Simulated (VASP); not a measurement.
VASP ran on this input.

**POSCAR**
```
MgS
1
    0.0000000000     2.6520000000     2.6520000000
    2.6520000000     0.0000000000     2.6520000000
    2.6520000000     2.6520000000     0.0000000000
Mg S
1 1
Direct
  0.0000000000   0.0000000000   0.0000000000
  0.5000000000   0.5000000000   0.5000000000
```

### INCAR
```
SYSTEM = MgS
PREC = Accurate
ENCUT = 180
EDIFF = 1E-6
NELM = 100
ALGO = Normal
LREAL = .FALSE.
LASPH = .TRUE.
ISMEAR = 0
SIGMA = 0.05
GGA = PE
LWAVE = .FALSE.
LCHARG = .FALSE.
ISIF = 3
IBRION = 2
NSW = 40
EDIFFG = -0.01
```

File KPOINTS:
```
Automatic mesh
0
Gamma
7 7 7
0 0 0
```

POTCAR, in this order: Mg S (PBE.64 set). Program: vasp_std.

The run wrote:

File standard output:
```
 POSCAR found type information on POSCAR MgS
 POSCAR found :  2 types and       2 ions
 Reading from existing POTCAR
 Reading from existing POTCAR
 LDA part: xc-table for (Slater+PW92), standard interpolation
 POSCAR, INCAR and KPOINTS ok, starting setup
 WAVECAR not read
 entering main loop
       N       E                     dE             d eps       ncg     rms          rms(c)
DAV:   1     0.727723614006E+01    0.72772E+01   -0.23538E+03   336   0.343E+02
DAV:   2    -0.860484313927E+01   -0.15882E+02   -0.15370E+02   472   0.750E+01
DAV:   3    -0.884038059152E+01   -0.23554E+00   -0.23554E+00   376   0.120E+01
DAV:   4    -0.884103339733E+01   -0.65281E-03   -0.65281E-03   552   0.630E-01
DAV:   5    -0.884103348843E+01   -0.91098E-07   -0.91098E-07   384   0.669E-03    0.955E+00
DAV:   6    -0.849128681539E+01    0.34975E+00   -0.86794E-01   336   0.439E+00    0.675E+00
DAV:   7    -0.844585025101E+01    0.45437E-01   -0.29354E-01   400   0.269E+00    0.279E+00
DAV:   8    -0.844333419833E+01    0.25161E-02   -0.20156E-02   368   0.839E-01    0.440E-01
DAV:   9    -0.844331494799E+01    0.19250E-04   -0.35382E-04   392   0.128E-01    0.191E-01
DAV:  10    -0.844337662067E+01   -0.61673E-04   -0.12936E-04   384   0.876E-02    0.384E-02
DAV:  11    -0.844337672925E+01   -0.10859E-06   -0.47428E-06   480   0.150E-02
   1 F= -.84433767E+01 E0= -.84433767E+01  d E =-.844338E+01
 curvature:   0.00 expect dE= 0.000E+00 dE for cont linesearch  0.000E+00
 trial: gam= 0.00000 g(F)=  0.343E-61 g(S)=  0.320E+00 ort = 0.000E+00 (trialstep = 0.100E+01)
 search vector abs. value=  0.320E+00
 bond charge predicted
       N       E                     dE             d eps       ncg     rms          rms(c)
DAV:   1    -0.914933745504E+01   -0.70596E+00   -0.13575E+01   384   0.240E+01    0.757E+00
DAV:   2    -0.859522541408E+01    0.55411E+00   -0.14098E+00   344   0.620E+00    0.231E+00
DAV:   3    -0.852667905994E+01    0.68546E-01   -0.33469E-01   352   0.323E+00    0.265E+00
DAV:   4    -0.852637304178E+01    0.30602E-03   -0.23249E-03   328   0.376E-01    0.213E+00
DAV:   5    -0.852458611456E+01    0.17869E-02   -0.24627E-03   344   0.308E-01    0.280E-01
DAV:   6    -0.852456305482E+01    0.23060E-04   -0.20810E-05   432   0.390E-02    0.971E-02
DAV:   7    -0.852456055833E+01    0.24965E-05   -0.23215E-06   336   0.928E-03    0.206E-02
DAV:   8    -0.852456029590E+01    0.26243E-06   -0.90110E-08   176   0.225E-03
   2 F= -.85245603E+01 E0= -.85245603E+01  d E =-.811836E-01
 trial-energy change:   -0.081184  1 .order   -0.069638   -0.319779    0.180503
 step:   0.6698(harm=  0.6392)  dis= 0.00000  next Energy=    -8.553944 (dE=-0.111E+00)
 bond charge predicted
       N       E                     dE             d eps       ncg     rms          rms(c)
DAV:   1    -0.862392755029E+01   -0.99367E-01   -0.14437E+00   360   0.737E+00    0.191E+00
DAV:   2    -0.856272045671E+01    0.61207E-01   -0.16687E-01   336   0.216E+00    0.748E-01
DAV:   3    -0.855542644149E+01    0.72940E-02   -0.39168E-02   368   0.108E+00    0.641E-01
DAV:   4    -0.855535556558E+01    0.70876E-04   -0.26374E-04   336   0.123E-01    0.500E-01
DAV:   5    -0.855518471976E+01    0.17085E-03   -0.12776E-04   328   0.777E-02    0.571E-02
DAV:   6    -0.855518470278E+01    0.16979E-07   -0.10102E-06   384   0.773E-03
   3 F= -.85551847E+01 E0= -.85551847E+01  d E =-.111808E+00
 curvature:  -0.32 expect dE=-0.526E-06 dE for cont linesearch -0.526E-06
 trial: gam=-0.00227 g(F)=  0.142E-60 g(S)=  0.166E-05 ort = 0.728E-03 (trialstep = 0.934E+00)
 search vector abs. value=  0.109E-09
 reached required accuracy - stopping structural energy minimisation
```

File OUTCAR:
```
------------------------ aborting loop because EDIFF is reached ----------------------------------------
  FORCE on cell =-STRESS in cart. coord.  units (eV):
  Direction    XX          YY          ZZ          XY          YZ          ZX
  --------------------------------------------------------------------------------------
  Total       -0.0047844     -0.0047844     -0.0047844      0.0000000      0.0000000      0.0000000
  in kB       -0.2279321     -0.2279321     -0.2279321      0.0000000      0.0000000      0.0000000
  external PRESSURE =      -0.2279321 kB  Pullay stress =       0.0000000 kB
  volume of cell :       33.63
      direct lattice vectors                 reciprocal lattice vectors
     0.000000000  2.561926397  2.561926397    -0.195165638  0.195165638  0.195165638
     2.561926397 -0.000000000  2.561926397     0.195165638 -0.195165638  0.195165638
     2.561926397  2.561926397  0.000000000     0.195165638  0.195165638 -0.195165638
 POSITION                                       TOTAL-FORCE (eV/Angst)
 -----------------------------------------------------------------------------------
      0.00000      0.00000      0.00000        -0.000000     -0.000000     -0.000000
      2.56193      2.56193      2.56193         0.000000      0.000000      0.000000
 -----------------------------------------------------------------------------------
    total drift:                                0.000000      0.000000      0.000000
  FREE ENERGIE OF THE ION-ELECTRON SYSTEM (eV)
  ---------------------------------------------------
  free  energy   TOTEN  =        -8.5551847028 eV

  energy  without entropy=       -8.5551847028  energy(sigma->0) =       -8.55518470

 reached required accuracy - stopping structural energy minimisation
```
(Selected blocks of OUTCAR.)

### Question
The run ends quietly. Is anything wrong with it?

### Answer
The cause: ENCUT is too low for a cell relaxation, so Pulay stress biases the volume. The run ends without an error. Against the sound run, the energy per atom (σ→0) falls by 0.026 eV/atom; the band gap rises by 0.11 eV; the volume drops by 5.6 %. To mend it, set ENCUT = 400.

The mended run (PBE GGA, plane waves, VASP's PBE PAW potentials (set 64)) converges, and its OSZICAR ends with
```
   3 F= -.85024204E+01 E0= -.85024204E+01  d E =-.170243E-01
```

The compound is MgS in the rock salt structure.
